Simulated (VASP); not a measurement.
Calculation: exact exchange on PBE orbitals, VASP's PBE PAW potentials (set 64) (plane waves; VASP).

A VASP calculation is set up with these files.

**POSCAR**
```
GaAs
1
    0.0000000000     2.8621750000     2.8621750000
    2.8621750000     0.0000000000     2.8621750000
    2.8621750000     2.8621750000     0.0000000000
Ga As
1 1
Direct
  0.0000000000   0.0000000000   0.0000000000
  0.2500000000   0.2500000000   0.2500000000
```

### INCAR
```
SYSTEM = GaAs
PREC = Normal
ENCUT = 500
EDIFF = 1E-8
NELM = 1
ALGO = Eigenval
LREAL = .FALSE.
LASPH = .TRUE.
ISMEAR = 0
SIGMA = 0.01
GGA = PE
LWAVE = .FALSE.
LCHARG = .FALSE.
AEXX = 1.0
ALDAC = 0.0
AGGAC = 0.0
LHFCALC = .TRUE.
PRECFOCK = Normal
ISYM = 3
```

**KPOINTS**
```
Automatic mesh
0
Gamma
4 4 4
0 0 0
```

POTCAR, in this order: Ga_d_GW As_GW (PBE.64 set). Program: vasp_std. Read from the step before: WAVECAR.

The resulting files:

**OUTCAR**
```
 ion  position               nearest neighbor table
   1  0.000  0.000  0.000-   2 2.48   2 2.48   2 2.48   2 2.48
   2  0.250  0.250  0.250-   1 2.48   1 2.48   1 2.48   1 2.48
  LATTYP: Found a face centered cubic cell.
 ALAT       =     5.7243500000
 Subroutine PRICEL returns:
 Original cell was already a primitive cell.
 Subroutine GETGRP returns: Found 24 space group operations
The static configuration has the point symmetry T_d .
The dynamic configuration has the point symmetry T_d .
 Subroutine INISYM returns: Found 24 space group operations
 Subroutine IBZKPT returns following result:
 Found      8 irreducible k-points:

 Following reciprocal coordinates:
            Coordinates               Weight
  0.000000  0.000000  0.000000      1.000000
  0.250000  0.000000  0.000000      8.000000
  0.500000  0.000000  0.000000      4.000000
  0.250000  0.250000  0.000000      6.000000
  0.500000  0.250000  0.000000     24.000000
 -0.250000  0.250000  0.000000     12.000000
  0.500000  0.500000  0.000000      3.000000
 -0.250000  0.500000  0.250000      6.000000
 Subroutine IBZKPT_HF returns following result:
   k-points           NKPTS =      8   k-points in BZ     NKDIM =     64   number of bands    NBANDS=     13
   number of dos      NEDOS =    301   number of ions     NIONS =      2
   total plane-waves  NPLWV =  13824
   dimension x,y,z NGX =    24 NGY =   24 NGZ =   24
   dimension x,y,z NGXF=    48 NGYF=   48 NGZF=   48
   ions per type =               1   1
   PREC   = normal    normal or accurate (medium, high low for compatibility)
   ISTART =      1    job   : 0-new  1-cont  2-samecut
   ICHARG =      0    charge: 1-file 2-atom 10-const
   ISPIN  =      1    spin polarized calculation?
   LNONCOLLINEAR =      F non collinear calculations
   LSORBIT =      F    spin-orbit coupling
   INIWAV =      1    electr: 0-lowe 1-rand  2-diag
   ENCUT  =  500.0 eV  36.75 Ry    6.06 a.u.   7.38  7.38  7.38*2*pi/ulx,y,z
   NELM   =      1;   NELMIN=  2; NELMDL=  0     # of ELM steps
   EDIFF  = 0.1E-07   stopping-criterion for ELM
   LREAL  =      F    real-space projection
   NLSPLINE    = F    spline interpolate recip. space projectors
   LMAXMIX     =    2 max onsite mixed and CHGCAR
   VOSKOWN=      0    Vosko Wilk Nusair interpolation
   EDIFFG = 0.1E-06   stopping-criterion for IOM
   NSW    =      0    number of steps for IOM
   NBLOCK =      1;   KBLOCK =      1    inner block; outer block
   IBRION =     -1    ionic relax: 0-MD 1-quasi-New 2-CG
   NFREE  =      0    steps in history (QN), initial steepest desc. (CG)
   ISIF   =      0    stress and relaxation
   ISYM   =      3    0-nonsym 1-usesym 2-fastsym
   TEIN   =    0.0    initial temperature
   TEBEG  =    0.0;   TEEND  =   0.0 temperature during run
   SMASS  =  -3.00    Nose mass-parameter (am)
   PSTRESS=    0.0 pullay stress
   NELECT =      18.0000    total number of electrons
   EFERMI =   0.00;   METHOD = LEGACY
   ISMEAR =     0;   SIGMA  =   0.01  broadening in eV -4-tet -1-fermi 0-gaus
   IALGO  =      3    algorithm
   LDIAG  =      T    sub-space diagonalisation (order eigenvalues)
   IMIX   =      1    mixing-type and parameters
     AMIX     =   0.40;   BMIX     =  1.00
     AMIX_MAG =   1.60;   BMIX_MAG =  1.00
     AMIN     =   0.10
   GGA     = PE    functional components
   VOSKOWN =     0    Vosko Wilk Nusair interpolation
   LHFCALC =     T    Hartree Fock is set to
   NKREDX  =     1    reduce k-point grid by
   AEXX    =    1.0000 exact exchange contribution
   HFSCREEN=    0.0000 screening length (either q_TF or 0.3 A-1)
   HFRCUT  =    0.0000 spherical cutoff for potential kernel
   AGGAX   =    0.0000 GGA exchange part
   ALDAC   =    0.0000 LDA correlation
   AGGAC   =    0.0000 GGA correlation
...
```

### OSZICAR
```
       N       E                     dE             d eps       ncg     rms          rms(c)
EIG:   1    -0.149677522400E+02   -0.14968E+02    0.00000E+00     0   0.000E+00
   1 F= -.14967752E+02 E0= -.14967752E+02  d E =-.976324E-51
```

### OUTCAR
```
------------------------ aborting loop because EDIFF is reached ----------------------------------------
  volume of cell :       46.89
      direct lattice vectors                 reciprocal lattice vectors
     0.000000000  2.862175000  2.862175000    -0.174692323  0.174692323  0.174692323
     2.862175000  0.000000000  2.862175000     0.174692323 -0.174692323  0.174692323
     2.862175000  2.862175000  0.000000000     0.174692323  0.174692323 -0.174692323
  FREE ENERGIE OF THE ION-ELECTRON SYSTEM (eV)
  ---------------------------------------------------
  free  energy   TOTEN  =       -14.9677522400 eV

  energy  without entropy=      -14.9677522400  energy(sigma->0) =      -14.96775224

  exchange ACFDT corr.  =         0.00000000  see jH, gK, PRB 81, 115126
```
(Selected blocks of OUTCAR.)

The energy is the Hartree–Fock expression evaluated once on PBE orbitals, and holds no correlation energy.

The compound is GaAs in the zinc blende structure. This cell is one point of a volume scan, at 1.04 of the reference volume. The k-mesh is coarse (spacing up to 0.48 per Å, 2π included), so the numbers may not be converged in it.
